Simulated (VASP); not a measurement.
An input for Quantum ESPRESSO's pw.x (written as the equivalent of a VASP run, and not itself run):

```
&CONTROL
  calculation = 'scf'
  pseudo_dir = './pseudo'
  outdir = './out'
  tprnfor = .true.
  tstress = .true.
/
&SYSTEM
  ibrav = 0
  nat = 2
  ntyp = 2
  ecutwfc = 74
  occupations = 'smearing'
  smearing = 'gaussian'
  degauss = 0.003675
  input_dft = 'pbe'
/
&ELECTRONS
  conv_thr = 7.3e-09
  electron_maxstep = 100
/
ATOMIC_SPECIES
  K 39.098 K.upf
  I 126.904 I.upf
CELL_PARAMETERS angstrom
     0.0000000    3.5212294    3.5930912
     3.5212294    0.0000000    3.5930912
     3.5212294    3.5212294    0.0000000
ATOMIC_POSITIONS crystal
  K    0.0000000  0.0000000  0.0000000
  I    0.5000000  0.5000000  0.5000000
K_POINTS automatic
  6 6 6 0 0 0
```

Question: Write the VASP files for the same calculation (PBE).

Answer: One answer among several that fit: 
File POSCAR:
```
KI
1
    0.0000000000     3.5212293737     3.5930911977
    3.5212293737     0.0000000000     3.5930911977
    3.5212293737     3.5212293737     0.0000000000
K I
1 1
Direct
  0.0000000000   0.0000000000   0.0000000000
  0.5000000000   0.5000000000   0.5000000000
```

**INCAR**
```
GGA  =  PE   # PBE
SIGMA  =  0.05   # width (eV)
SYSTEM  =  KI
LCHARG  =  .FALSE.
LWAVE  =  .FALSE.
LMAXMIX  =  4   # l cut-off of mixed one-centre charges
ISMEAR  =  0   # Gaussian
ENCUT  =  480   # plane-wave cut-off (eV)
PREC  =  Accurate
EDIFF  =  1E-7   # SCF stop (eV)
ISIF  =  2   # forces and stress, cell fixed
NELM  =  100
LREAL  =  .FALSE.
LASPH  =  .TRUE.
ALGO  =  Normal
```

KPOINTS:
```
kpoints
0
G
  6 6 6
0 0 0
```

POTCAR, in this order: K_sv I (PBE.64 set). Program: vasp_std.

The two are equivalent in intent, not identical: the potentials are each code's own (VASP's PAW set, PseudoDojo norm-conserving files in pw.x), so ENCUT and ecutwfc are chosen apart and not converted; conv_thr bounds pw.x's estimated SCF error, while EDIFF bounds the energy change between steps.

The compound is KI in the rock salt structure. This cell was strained or had an atom moved on purpose.
